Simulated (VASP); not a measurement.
# SiTe2 (P-3m1) in VASP: electric field gradients with r2SCAN

Aim: the electric field gradients of SiTe2 with r2SCAN.

All numbers are computed with VASP 6.6.1; they aren't measurements. Logs are shortened: lines on timing, memory, paths and dates and some standing lists are left out, and cuts for length are marked.

## 1. The cell of the first run

It takes space group P-3m1 (No. 164, trigonal). The conventional cell has a = 3.474 Å, b = 3.474 Å, c = 5.506 Å, α = 90.00°, β = 90.00°, γ = 120.00°. Si (site symmetry -3m) has 6 Te at 2.55 Å within 3.4 Å. Te (site symmetry 3m) has 3 Si at 2.55 Å and 3 Te at 3.09 Å within 3.4 Å.

## 2. Electric field gradients, r2SCAN (volume scaled by 0.65)

File POSCAR:

```
SiTe2
1.0
    3.4743310796      0.0000000000      0.0000000000
   -1.7371655398      3.0088589761      0.0000000000
    0.0000000000      0.0000000000      5.5058309063
Si Te
1 2
Direct
    0.0000000000      0.0000000000      0.0000000000
    0.3333333333      0.6666666667      0.7128940621
    0.6666666667      0.3333333333      0.2871059379
```

File INCAR.step1:

```
ALGO = Normal ; EDIFF = 1E-4
ENCUT = 520 ; GGA = PE
ISMEAR = -1 ; LASPH = T
LCHARG = F ; LREAL = F
LWAVE = T ; NBANDS = 15
NELM = 60 ; PREC = Accurate
SIGMA = 0.05
```

File INCAR.step2:

```
ALGO = Normal ; EDIFF = 1E-8
ENCUT = 520 ; ISIF = 2
ISMEAR = -1 ; ISTART = 1
LASPH = T ; LCHARG = F
LEFG = T ; LMIXTAU = T
LREAL = F ; LWAVE = F
METAGGA = R2SCAN ; NBANDS = 15
NELM = 60 ; PREC = Accurate
SIGMA = 0.05
```

File KPOINTS:

```
k-points
0
Gamma
  11 11 5
```

Potentials or basis: VASP PAW PBE potentials, release 64 (Si, Te).

The run is started by

```console
> cat potpaw_PBE.64/Si/POTCAR potpaw_PBE.64/Te/POTCAR > POTCAR
> cp INCAR.step1 INCAR
> mpirun -np 1 vasp_std > vasp.out
> cp INCAR.step2 INCAR
> mpirun -np 1 vasp_std > vasp.out
```

OUTCAR:

```text
EDIFF = 1E-8
   ENCUT = 520
   ISIF = 2
   ISMEAR = -1
   ISTART = 1
   LASPH = T
   LREAL = F
   METAGGA = R2SCAN
   NELM = 60
   PREC = Accurate

 ion  position               nearest neighbor table
   1  0.000  0.000  0.000-   2 2.55   3 2.55   3 2.55   2 2.55   3 2.55   2 2.55
   2  0.333  0.667  0.713-   1 2.55   1 2.55   1 2.55   3 3.09   3 3.09   3 3.09
   3  0.667  0.333  0.287-   1 2.55   1 2.55   1 2.55   2 3.09   2 3.09   2 3.09

  LATTYP: Found a hexagonal cell.
 ALAT       =     3.4743310796
 C/A-ratio  =     1.5847168218

  Lattice vectors:

 A1 = (   3.4743310796,   0.0000000000,   0.0000000000)
 A2 = (  -1.7371655398,   3.0088589761,   0.0000000000)
 A3 = (   0.0000000000,   0.0000000000,   5.5058309063)

Analysis of symmetry for initial positions (statically):
=====================================================================
 Subroutine PRICEL returns:
 Original cell was already a primitive cell.

 Routine SETGRP: Setting up the symmetry group for a
 hexagonal supercell.

 Subroutine GETGRP returns: Found 12 space group operations
 (whereof 12 operations were pure point group operations)
 out of a pool of 24 trial point group operations.

The static configuration has the point symmetry D_3d.

Analysis of symmetry for dynamics (positions and initial velocities):
=====================================================================
 Subroutine PRICEL returns:
 Original cell was already a primitive cell.

 Routine SETGRP: Setting up the symmetry group for a
 hexagonal supercell.

 Subroutine GETGRP returns: Found 12 space group operations
 (whereof 12 operations were pure point group operations)
 out of a pool of 24 trial point group operations.

The dynamic configuration has the point symmetry D_3d.

 Subroutine INISYM returns: Found 12 space group operations
 (whereof 12 operations are pure point group operations),
 and found     1 'primitive' translations

----------------------------------------------------------------------------------------

                                     Primitive cell

  volume of cell :      57.5567

  direct lattice vectors                    reciprocal lattice vectors
     3.474331080  0.000000000  0.000000000     0.287825189  0.166175950  0.000000000
[... 139 lines left out ...]
 cond. band min:      11.7074991344   @ k =   0.0000   0.0000   0.4000
 fundamental gap:      0.1113846865
 Fermi energy:        11.6573726087

 k-point     1 :       0.0000    0.0000    0.0000
  band No.  band energies     occupation
      1      -5.3771      2.00000
      2      -1.3891      2.00000
      3       1.4673      2.00000
      4      10.8668      2.00000
      5      10.8668      2.00000
      6      10.9493      2.00000
      7      10.9493      2.00000
      8      12.8755      0.00000
      9      14.7812      0.00000
     10      15.9765      0.00000
     11      15.9765      0.00000
     12      16.2793      0.00000
     13      17.3596      0.00000
     14      18.5922      0.00000
[... 401 lines left out ...]
      2      -0.6275      2.00000
      3       2.2304      2.00000
      4       5.6339      2.00000
      5       6.0283      2.00000
      6       7.8246      2.00000
      7       8.6911      2.00000
      8      10.7005      2.00000
      9      11.9102      0.01264
     10      14.3877      0.00000
     11      16.1064      0.00000
     12      16.6838      0.00000
     13      18.1703      0.00000
     14      19.4886      0.00000
     15      21.5543      0.00000

 [... further k-points ...]
[... 5 lines left out ...]
  --------------------------------------------------------------------------------------
  -------------------------------------------------------------------------------------
  Total       12.4962884     12.4962884     12.4970715      0.0000000      0.0000000      0.0000000
  in kB      347.8529731    347.8529731    347.8747698      0.0000000      0.0000000      0.0000000
  external PRESSURE =     347.8602387 kB  Pullay stress =       0.0000000 kB

 VOLUME and BASIS-vectors are now :
 -----------------------------------------------------------------------------
  energy-cutoff  :      520.00
  volume of cell :       57.56
      direct lattice vectors                 reciprocal lattice vectors
     3.474331080  0.000000000  0.000000000     0.287825189  0.166175950  0.000000000
    -1.737165540  3.008858976  0.000000000     0.000000000  0.332351901  0.000000000
     0.000000000  0.000000000  5.505830906     0.000000000  0.000000000  0.181625629

 POSITION                                       TOTAL-FORCE (eV/Angst)
 -----------------------------------------------------------------------------------
      0.00000      0.00000      0.00000        -0.000000      0.000000      0.000000
     -0.00000      2.00591      3.92507         0.000000      0.000000     -0.038844
      1.73717      1.00295      1.58076         0.000000     -0.000000      0.038844
 -----------------------------------------------------------------------------------
    total drift:                               -0.000000      0.000000     -0.000000

  FREE ENERGIE OF THE ION-ELECTRON SYSTEM (eV)
  ---------------------------------------------------
  free  energy   TOTEN  =       -57.5089328005 eV

  energy  without entropy=      -57.5035091143  energy(sigma->0) =      -57.50622096

 Electric field gradients (V/A^2)
---------------------------------------------------------------------
 ion       V_xx      V_yy      V_zz      V_xy      V_xz      V_yz
---------------------------------------------------------------------
   1      -6.870    -6.870    13.739    -0.000    -0.000     0.000
   2     -38.832   -38.832    77.665     0.000    -0.000     0.000
   3     -38.832   -38.832    77.665     0.000    -0.000     0.000
---------------------------------------------------------------------

 Electric field gradients after diagonalization (V/A^2)
 (convention: |V_zz| > |V_xx| > |V_yy|)
----------------------------------------------------------------------
 ion       V_xx      V_yy      V_zz     asymmetry (V_yy - V_xx)/ V_zz
----------------------------------------------------------------------
   1      -6.870    -6.870    13.739       0.000
   2     -38.832   -38.832    77.665       0.000
   3     -38.832   -38.832    77.665       0.000
----------------------------------------------------------------------

           NMR quadrupolar parameters

 Cq : quadrupolar parameter    Cq=e*Q*V_zz/h
 eta: asymmetry parameters     (V_yy - V_xx)/ V_zz
 Q  : nuclear electric quadrupole moment in mb (millibarn)
----------------------------------------------------------------------
 ion       Cq(MHz)       eta       Q (mb)
----------------------------------------------------------------------
   1       0.033       0.000       1.000
   2       0.188       0.000       1.000
   3       0.188       0.000       1.000
----------------------------------------------------------------------
```

Run time: 2.2 min. Hardware: 1 thread of Intel Xeon 6975P-C (Granite Rapids), shared host; peak memory 0.21 GiB.

Results:

- Free energy: -57.5089 eV
- Pressure: 34.8 GPa
- Largest force: 0.039 eV/Å
- Band gap on the k mesh: zero (band 8 reaches 12.99 eV, above the bottom of band 9 at 9.88 eV)

Forces in eV/Å, atoms in the order of the input:
```
Si   0.000  0.000  0.000
Te   0.000  0.000 -0.039
Te   0.000  0.000  0.039
```

Electric field gradients, principal values (V/Å²):
| atom | least | middle | greatest (by size) |
| --- | --- | --- | --- |
| 1 Si | -6.870 | -6.870 | 13.739 |
| 2 Te | -38.832 | -38.832 | 77.665 |
| 3 Te | -38.832 | -38.832 | 77.665 |

Caveat: without QUAD_EFG the Cq values of the log hold for a quadrupole moment of 1 mb, not for the nuclei; the PAW data sets were made with another functional, which shifts forces and pressure a little; spin-orbit coupling is left out, which moves the levels of the heavy elements.
